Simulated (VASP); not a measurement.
# NiTe2 (P1) in VASP: further runs

NiTe2 is run at these levels: PBEsol; tasks: single point.

Program: VASP 6.6.1. These are calculated values, not measurements. Logs are shortened: lines on timing, memory, paths and dates and some standing lists are left out, and cuts for length are marked.

## (1) The cell of the first run

The typed cell holds 12 atoms: a = 7.688 Å, b = 7.688 Å, c = 5.313 Å, α = 90.00°, β = 90.00°, γ = 120.00°.

## (2) Single point, PBEsol

The input, INCAR:

```
SYSTEM = NiTe2
ALGO     = Normal         ! electronic algorithm
EDIFF    = 1E-6           ! SCF threshold, eV
ENCUT    = 520            ! plane-wave cutoff, eV
GGA      = PS             ! functional
GGA_COMPAT= .FALSE.      
ISIF     = 2              ! what is computed and relaxed
ISMEAR   = -1             ! smearing method
LASPH    = .TRUE.         ! aspherical terms in the spheres
LCHARG   = .FALSE.        ! write CHGCAR
LREAL    = .FALSE.        ! projectors in reciprocal space
LWAVE    = .FALSE.        ! write WAVECAR
NBANDS   = 56             ! bands
NELM     = 120            ! most SCF steps
PREC     = Accurate       ! precision mode
SIGMA    = 0.112          ! smearing width, eV
```

The input, KPOINTS:

```
k-points
0
G
  3 3 4
  0 0 0
```

The input, POSCAR:

```
NiTe2
1.0
    7.6882983470      0.0000000000      0.0000000000
   -3.8441491735      6.6582616803      0.0000000000
    0.0000000000      0.0000000000      5.3128833838
Ni Te
4 8
Direct
   -0.0077712947     -0.0163053069      0.0000493141
    0.0099799428      0.4954372715      0.0050210024
    0.5030608469      0.0035404136     -0.0347476100
    0.4853458076      0.4902638491     -0.0073735855
    0.1676401326      0.3366207439      0.2490632495
    0.3387212905      0.1725789786      0.7615025040
    0.1672294122      0.8356753260      0.2506879793
    0.3231813063      0.6613615102      0.7519807440
    0.6593889864      0.3261869395      0.2443784112
    0.8330436218      0.1689229192      0.7449566862
    0.6773883308      0.8440079813      0.2528082969
    0.8377237783      0.6670943879      0.7616647511
```

Potentials or basis: VASP PAW PBE potentials, release 64 (Ni, Te).

Started as:

```bash
$ cat potpaw_PBE.64/Ni/POTCAR potpaw_PBE.64/Te/POTCAR > POTCAR
$ mpirun -np 1 vasp_std > vasp.out
```

OUTCAR:

```text
SYSTEM = NiTe2
   EDIFF = 1E-6
   ENCUT = 520
   GGA = PS
   ISIF = 2
   ISMEAR = -1
   LASPH = .TRUE.
   LREAL = .FALSE.
   NELM = 120
   PREC = Accurate

 ion  position               nearest neighbor table
   1  0.992  0.984  0.000-  12 2.46  11 2.49   7 2.53   6 2.63  10 2.67   5 2.70
   2  0.010  0.495  0.005-   5 2.47   8 2.48  10 2.58   7 2.62  12 2.63   9 2.66
   3  0.503  0.004  0.965-   6 2.47  10 2.49   8 2.55   9 2.61  11 2.70   7 2.70
   4  0.485  0.490  0.993-   6 2.45   5 2.52   8 2.56   9 2.62  12 2.65  11 2.73
   5  0.168  0.337  0.249-   2 2.47   4 2.52   1 2.70   8 3.41   6 3.42   8 3.44  10 3.45  10 3.48
                             6 3.52
   6  0.339  0.173  0.762-   4 2.45   3 2.47   1 2.63   9 3.34   5 3.42   7 3.43   9 3.48   5 3.52
                             7 3.52
   7  0.167  0.836  0.251-   1 2.53   2 2.62   3 2.70  12 3.40   6 3.43   8 3.44   8 3.45  12 3.49
                             6 3.52
   8  0.323  0.661  0.752-   2 2.48   3 2.55   4 2.56   5 3.41   5 3.44   7 3.44   7 3.45  11 3.55
                            11 3.56
   9  0.659  0.326  0.244-   3 2.61   4 2.62   2 2.66   6 3.34  12 3.43  10 3.45  10 3.45   6 3.48
                            12 3.56
  10  0.833  0.169  0.745-   3 2.49   2 2.58   1 2.67  11 3.39   9 3.45   5 3.45   9 3.45  11 3.46
                             5 3.48
  11  0.677  0.844  0.253-   1 2.49   3 2.70   4 2.73  10 3.39  12 3.44  10 3.46  12 3.51   8 3.55
                             8 3.56
  12  0.838  0.667  0.762-   1 2.46   2 2.63   4 2.65   7 3.40   9 3.43  11 3.44   7 3.49  11 3.51
                             9 3.56

  LATTYP: Found a hexagonal cell.
 ALAT       =     7.6882983470
 C/A-ratio  =     0.6910350176

  Lattice vectors:

 A1 = (   7.6882983470,   0.0000000000,   0.0000000000)
 A2 = (  -3.8441491735,   6.6582616803,   0.0000000000)
 A3 = (   0.0000000000,   0.0000000000,   5.3128833838)

Analysis of symmetry for initial positions (statically):
=====================================================================
 Subroutine PRICEL returns:
 Original cell was already a primitive cell.

 Routine SETGRP: Setting up the symmetry group for a
 hexagonal supercell.

 Subroutine GETGRP returns: Found  1 space group operations
 (whereof  1 operations were pure point group operations)
 out of a pool of 24 trial point group operations.

The static configuration has the point symmetry C_1 .

Analysis of symmetry for dynamics (positions and initial velocities):
=====================================================================
 Subroutine PRICEL returns:
 Original cell was already a primitive cell.

 Routine SETGRP: Setting up the symmetry group for a
 hexagonal supercell.

 Subroutine GETGRP returns: Found  1 space group operations
 (whereof  1 operations were pure point group operations)
 out of a pool of 24 trial point group operations.

The dynamic configuration has the point symmetry C_1 .

 Subroutine INISYM returns: Found  1 space group operations
 (whereof  1 operations are pure point group operations),
 and found     1 'primitive' translations

----------------------------------------------------------------------------------------

                                     Primitive cell

  volume of cell :     271.9702

  direct lattice vectors                    reciprocal lattice vectors
     7.688298347  0.000000000  0.000000000     0.130067793  0.075094675  0.000000000
    -3.844149173  6.658261680  0.000000000     0.000000000  0.150189351  0.000000000
     0.000000000  0.000000000  5.312883384     0.000000000  0.000000000  0.188221711

  length of vectors
     7.688298347  7.688298347  5.312883384     0.150189351  0.150189351  0.188221711

  position of ions in fractional coordinates (direct lattice)
     0.992228705  0.983694693  0.000049314
     0.009979943  0.495437272  0.005021002
     0.503060847  0.003540414  0.965252390
     0.485345808  0.490263849  0.992626415
     0.167640133  0.336620744  0.249063249
     0.338721290  0.172578979  0.761502504
     0.167229412  0.835675326  0.250687979
     0.323181306  0.661361510  0.751980744
     0.659388986  0.326186939  0.244378411
     0.833043622  0.168922919  0.744956686
     0.677388331  0.844007981  0.252808297
     0.837723778  0.667094388  0.761664751

  ion indices of the primitive-cell ions
   primitive index   ion index
                 1           1
                 2           2
                 3           3
                 4           4
                 5           5
                 6           6
                 7           7
                 8           8
                 9           9
                10          10
                11          11
                12          12

----------------------------------------------------------------------------------------

 KPOINTS: k-points

Automatic generation of k-mesh.
 Grid dimensions read from file:
 generate k-points for:    3    3    4

 Generating k-lattice:

  Cartesian coordinates                     Fractional coordinates (reciprocal lattice)
     0.043355931  0.025031558  0.000000000     0.333333333 -0.000000000  0.000000000
     0.000000000  0.050063117  0.000000000     0.000000000  0.333333333  0.000000000
     0.000000000  0.000000000  0.047055428     0.000000000  0.000000000  0.250000000

  Length of vectors
     0.050063117  0.050063117  0.047055428

  Shift w.r.t. Gamma in fractional coordinates (k-lattice)
     0.000000000  0.000000000  0.000000000

 Subroutine IBZKPT returns following result:
 ===========================================

 Found     19 irreducible k-points:

 Following reciprocal coordinates:
            Coordinates               Weight
  0.000000  0.000000  0.000000      1.000000
  0.333333  0.000000  0.000000      2.000000
  0.000000  0.333333  0.000000      2.000000
 -0.333333  0.333333  0.000000      2.000000
  0.333333  0.333333  0.000000      2.000000
  0.000000  0.000000  0.250000      2.000000
[... 11 lines left out ...]
 -0.333333  0.333333  0.500000      2.000000
  0.333333  0.333333  0.500000      2.000000
   k-points           NKPTS =     19   k-points in BZ     NKDIM =     19   number of bands    NBANDS=     56
   number of dos      NEDOS =    301   number of ions     NIONS =     12
   total plane-waves  NPLWV = 144000
   dimension x,y,z NGX =    60 NGY =   60 NGZ =   40
   dimension x,y,z NGXF=   120 NGYF=  120 NGZF=   80
   ions per type =               4   8
   NGX,Y,Z   is equivalent  to a cutoff of  12.97, 12.97, 12.52 a.u.
   NGXF,Y,Z  is equivalent  to a cutoff of  25.95, 25.95, 25.03 a.u.
 SYSTEM =  NiTe2
   PREC   = accura    normal or accurate (medium, high low for compatibility)
   ISTART =      0    job   : 0-new  1-cont  2-samecut
   ICHARG =      2    charge: 1-file 2-atom 10-const
   ISPIN  =      1    spin polarized calculation?
   LNONCOLLINEAR =      F non collinear calculations
   LSORBIT =      F    spin-orbit coupling
   LASPH  =      T    aspherical Exc in radial PAW
   ENCUT  =  520.0 eV  38.22 Ry    6.18 a.u.  14.30 14.30  9.88*2*pi/ulx,y,z
   NELM   =    120;   NELMIN=  2; NELMDL= -5     # of ELM steps
   EDIFF  = 0.1E-05   stopping-criterion for ELM
   LREAL  =      F    real-space projection
   EDIFFG = 0.1E-04   stopping-criterion for IOM
   NSW    =      0    number of steps for IOM
   IBRION =     -1    ionic relax: 0-MD 1-quasi-New 2-CG
   NFREE  =      0    steps in history (QN), initial steepest desc. (CG)
   ISIF   =      2    stress and relaxation
   ISYM   =      2    0-nonsym 1-usesym 2-fastsym
   POTIM  = 0.5000    time-step for ionic-motion
   TEBEG  =    0.0;   TEEND  =   0.0 temperature during run
   PSTRESS=    0.0 pullay stress
   NELECT =      88.0000    total number of electrons
   NUPDOWN=      -1.0000    fix difference up-down
   EMIN   =  10.00;   EMAX   =-10.00  energy-range for DOS
   EFERMI =   0.00;   METHOD = LEGACY
   ISMEAR =    -1;   SIGMA  =   0.11  broadening in eV -4-tet -1-fermi 0-gaus
   EFERMI_NEDOS =   21; number of points for ismear=-14 and -15
   IALGO  =     38    algorithm
   IMIX   =      4    mixing-type and parameters
     AMIX     =   0.40;   BMIX     =  1.00
     AMIX_MAG =   1.60;   BMIX_MAG =  1.00
  volume/ion in A,a.u.               =      22.66       152.95
  Fermi-wavevector in a.u.,A,eV,Ry     =   1.123902  2.123868 17.186289  1.263157
  Thomas-Fermi vector in A             =   2.260571
   LORBIT       =      0    0 simple, 1 ext, 2 COOP (PROOUT), +10 PAW based schemes
   GGA     = PS    functional components
   LHFCALC =     F    Hartree Fock is set to
   AEXX    =    0.0000 exact exchange contribution
   IVDW    =     0    specifies the selected vdW correction
   LEPSILON=     F    determine dielectric tensor
   LRPA    =     F    only Hartree local field effects (RPA)
 non-spin polarized calculation
  energy-cutoff  :      520.00
  volume of cell :      271.97
 maximum number of plane-waves:      7352
 NGX is ok and might be reduce to    60
   NGX = 29   NGY = 29   NGZ = 19

 number of electron      88.0000003 magnetization

 Free energy of the ion-electron system (eV)
  ---------------------------------------------------
  ext. energy  EPLUGINS =         0.00000000
  ---------------------------------------------------
  free energy    TOTEN  =       -55.65069318 eV

  energy without entropy =      -55.38072661  energy(sigma->0) =      -55.51570990

 E-fermi :   8.0610     XC(G=0): -10.5807

 val. band max:        8.0539936446   @ k =  -0.3333   0.3333   0.0000
 cond. band min:       8.0700637065   @ k =   0.0000   0.0000   0.2500
 fundamental gap:      0.0160700619
 Fermi energy:         8.0610194482

 k-point     1 :       0.0000    0.0000    0.0000
  band No.  band energies     occupation
      1      -5.8142      2.00000
      2      -3.8480      2.00000
      3      -3.8388      2.00000
      4      -3.8336      2.00000
      5      -2.9967      2.00000
      6      -2.9921      2.00000
[... 1110 lines left out ...]
     55      13.2117      0.00000
     56      13.8483      0.00000

------------------------ aborting loop because EDIFF is reached ----------------------------------------

  FORCE on cell =-STRESS in cart. coord.  units (eV):
  Direction    XX          YY          ZZ          XY          YZ          ZX
  --------------------------------------------------------------------------------------
  -------------------------------------------------------------------------------------
  Total       -2.0588820     -2.2199965     -3.6449866      0.0154524      0.0136444     -0.2164998
  in kB      -12.1288794    -13.0780050    -21.4726257      0.0910301      0.0803790     -1.2754009
  external PRESSURE =     -15.5598367 kB  Pullay stress =       0.0000000 kB

 VOLUME and BASIS-vectors are now :
 -----------------------------------------------------------------------------
  energy-cutoff  :      520.00
  volume of cell :      271.97
      direct lattice vectors                 reciprocal lattice vectors
     7.688298347  0.000000000  0.000000000     0.130067793  0.075094675  0.000000000
    -3.844149173  6.658261680  0.000000000     0.000000000  0.150189351  0.000000000
     0.000000000  0.000000000  5.312883384     0.000000000  0.000000000  0.188221711

 POSITION                                       TOTAL-FORCE (eV/Angst)
 -----------------------------------------------------------------------------------
      3.84708      6.54970      0.00026         0.094912      1.081830      0.029232
     -1.82781      3.29875      0.02668        -1.002677      0.163366      0.041828
      3.85407      0.02357      5.12827         0.040177     -0.300689      1.182628
      1.84684      3.26430      5.27371         0.538760      0.886891      0.424745
     -0.00515      2.24131      1.32324         0.110115     -0.480846      0.050368
      1.94077      1.14908      4.04577        -0.504769     -0.512771     -0.525776
     -1.92675      5.56415      1.33188         0.325397     -0.153792     -0.225659
     -0.05766      4.40352      3.99519         0.440485      0.229954     -0.200338
      3.81567      2.17184      1.29835         0.198426      0.200953     -0.223519
      5.75532      1.12473      3.95787         0.419837     -0.120760     -0.022067
      1.96347      5.61963      1.34314        -0.510424     -0.478764     -0.328769
      3.87626      4.44169      4.04664        -0.150241     -0.515371     -0.202674
 -----------------------------------------------------------------------------------
    total drift:                                0.000426      0.000574      0.001060

  FREE ENERGIE OF THE ION-ELECTRON SYSTEM (eV)
  ---------------------------------------------------
  free  energy   TOTEN  =       -55.6506931807 eV

  energy  without entropy=      -55.3807266125  energy(sigma->0) =      -55.51570990
```

It took 17 min on 1 thread of Intel Xeon 8259CL, shared host; peak memory 0.5 GiB.

What came out:

- Free energy: -55.6507 eV
- Pressure: -1.6 GPa
- Largest force: 1.221 eV/Å
- Band gap on the k mesh: zero (bands 44 and 45 overlap by 0.81 eV)

Forces in eV/Å, atoms in the order of the input:
```
Ni   0.095  1.082  0.029
Ni  -1.003  0.163  0.042
Ni   0.040 -0.301  1.183
Ni   0.539  0.887  0.425
Te   0.110 -0.481  0.050
Te  -0.505 -0.513 -0.526
Te   0.325 -0.154 -0.226
Te   0.440  0.230 -0.200
Te   0.198  0.201 -0.224
Te   0.420 -0.121 -0.022
Te  -0.510 -0.479 -0.329
Te  -0.150 -0.515 -0.203
```

Caveat: the PAW data sets were made with another functional, which shifts forces and pressure a little; spin-orbit coupling is left out, which moves the levels of the heavy elements. Spin polarisation is off, so any magnetic state and its effect on volume and gap are missing.

## (3) Single point, PBEsol

The input, INCAR:

```
SYSTEM = NiTe2
PREC     = Accurate       ! precision mode
ENCUT    = 520            ! plane-wave cutoff, eV
EDIFF    = 1E-6           ! SCF threshold, eV
ISMEAR   = -1             ! smearing method
SIGMA    = 0.112          ! smearing width, eV
LREAL    = .FALSE.        ! projectors in reciprocal space
LASPH    = .TRUE.         ! aspherical terms in the spheres
NELM     = 120            ! most SCF steps
ALGO     = Normal         ! electronic algorithm
ISIF     = 2              ! what is computed and relaxed
LWAVE    = .FALSE.        ! write WAVECAR
LCHARG   = .FALSE.        ! write CHGCAR
GGA      = PS             ! functional
NBANDS   = 56             ! bands
GGA_COMPAT= .FALSE.
```

The input, KPOINTS:

```
regular mesh
0
G
  3 3 4
  0 0 0
```

The input, POSCAR:

```
NiTe2
1.0
    7.6882983470      0.0000000000      0.0000000000
   -3.8441491735      6.6582616803      0.0000000000
    0.0000000000      0.0000000000      5.3128833838
Ni Te
4 8
Direct
   -0.0121348181     -0.0267419649      0.0003387991
    0.0156656744      0.4917676951      0.0102776583
    0.5054901817      0.0054431625     -0.0614931623
    0.4755975351      0.4853239712     -0.0118587207
    0.1682771357      0.3387196401      0.2529893662
    0.3423647648      0.1771906928      0.7666513089
    0.1682788766      0.8376288388      0.2553603951
    0.3142883359      0.6566416596      0.7486544900
    0.6527859625      0.3195415113      0.2427438938
    0.8335168366      0.1708922020      0.7351716042
    0.6864243536      0.8534952924      0.2593079690
    0.8411389117      0.6662246414      0.7679780837
```

Potentials or basis: VASP PAW PBE potentials, release 64 (Ni, Te).

Started as:

```bash
$ cat potpaw_PBE.64/Ni/POTCAR potpaw_PBE.64/Te/POTCAR > POTCAR
$ mpirun -np 1 vasp_std > vasp.out
```

Wall time 18 min (1 thread of Intel Xeon 8259CL, shared host); peak memory 0.5 GiB.

Results (log left out):

```yaml
Free_energy: -54.9483 eV
Pressure: -0.6 GPa
Largest_force: 1.932 eV/Å
Band_gap_on_the_k_mesh: zero (bands 44 and 45 overlap by 0.72 eV)
```

Forces in eV/Å, atoms in the order of the input:
```
Ni   0.209  1.770  0.103
Ni  -1.702  0.275  0.000
Ni   0.086 -0.526  1.858
Ni   0.822  1.441  0.681
Te   0.257 -0.741  0.222
Te  -0.862 -0.943 -1.006
Te   0.430 -0.288 -0.304
Te   0.805  0.457 -0.350
Te   0.325  0.341 -0.318
Te   0.683 -0.148 -0.034
Te  -0.790 -0.737 -0.385
Te  -0.266 -0.901 -0.467
```

Stress tensor (GPa, compression positive):
```
-0.21 -0.03 -0.31
-0.03 -0.34  0.08
-0.31  0.08 -1.39
```

Levels at points of the mesh, in eV from the Fermi level:
```csv
k point,band 42,band 43,band 44,band 45,band 46,band 47
"(0.00, 0.00, 0.00)",-0.22,-0.13,-0.10,0.39,0.54,0.86
"(0.00, 0.00, 0.50)",-0.36,-0.13,-0.08,0.34,0.35,0.55
```

Caveat: the PAW data sets were made with another functional, which shifts forces and pressure a little; spin-orbit coupling is left out, which moves the levels of the heavy elements. Spin polarisation is off, so any magnetic state and its effect on volume and gap are missing.

The gap in the log of VASP goes by the Fermi energy; the results here count the filled bands.